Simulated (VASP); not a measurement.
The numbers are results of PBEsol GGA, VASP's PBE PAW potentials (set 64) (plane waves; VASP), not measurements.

A VASP calculation is set up with these files.

### INCAR
```
! general
SYSTEM  = Sb
PREC    = Accurate
ENCUT   = 400
LREAL   = F
LASPH   = T

! electronic loop
EDIFF   = 1E-7
NELM    = 100
ALGO    = Normal
LMAXMIX = 4

! smearing
ISMEAR  = -5

! functional
GGA     = PS

! ions
ISIF    = 2

! output
LWAVE   = F
LCHARG  = T
LORBIT  = 11
NEDOS   = 601

! other
LEFG    = T
```

File KPOINTS:
```
kpoints
0
G
9 9 7
0 0 0
```

**POSCAR**
```
Sb
1
    4.3430878009     0.0000000000     0.0000000000
   -2.1715439004     3.7612243784     0.0000000000
   -0.0000000000    -0.0000000000     5.2780036958
Sb
3
Direct
  0.3333411391   1.0000000000   0.8333330000
  1.0000000000   0.3333411390   0.1666670000
  0.6666588609   0.6666588610   0.5000000000
```

POTCAR, in this order: Sb (PBE.64 set). Program: vasp_std.

Unless said otherwise, spin-orbit coupling is left out, though it shifts the bands of the heavy elements here.

### Question
What does the run give for the energy per atom (σ→0), band gap (on the k-mesh)?

### Answer

```
Quantity                                                    Result
------------------------  ----------------------------------------
energy per atom (σ→0)                               -4.534 eV/atom
band gap (on the k-mesh)  none (metal, semimetal or under 0.01 eV)
```

File OSZICAR:
```
...
DAV:   9    -0.136021503324E+02   -0.14278E-04   -0.24957E-05  1744   0.420E-02    0.126E-02
DAV:  10    -0.136021471369E+02    0.31955E-05   -0.21634E-06  1801   0.101E-02    0.799E-03
DAV:  11    -0.136021462637E+02    0.87328E-06   -0.11001E-06  1828   0.528E-03    0.822E-03
DAV:  12    -0.136021444046E+02    0.18591E-05   -0.18881E-05  1928   0.149E-02    0.102E-02
DAV:  13    -0.136021434357E+02    0.96891E-06   -0.11565E-06  1773   0.669E-03    0.783E-03
DAV:  14    -0.136021416655E+02    0.17702E-05   -0.29530E-06  1928   0.663E-03    0.673E-03
DAV:  15    -0.136021416396E+02    0.25865E-07   -0.18073E-07  1004   0.297E-03
   1 F= -.13602142E+02 E0= -.13602142E+02  d E =0.000000E+00
```

The structure was generated: Sb was put into the trigonal-Se type (P3_121), which need not be its known phase. It was relaxed first, which changed the volume by -34 %. The relaxed cell has space group R-3m: the chains have merged into a nearly simple cubic lattice, with six neighbours at 3.06 Å around each atom. This is not antimony's layered ground state, which has the same space group.
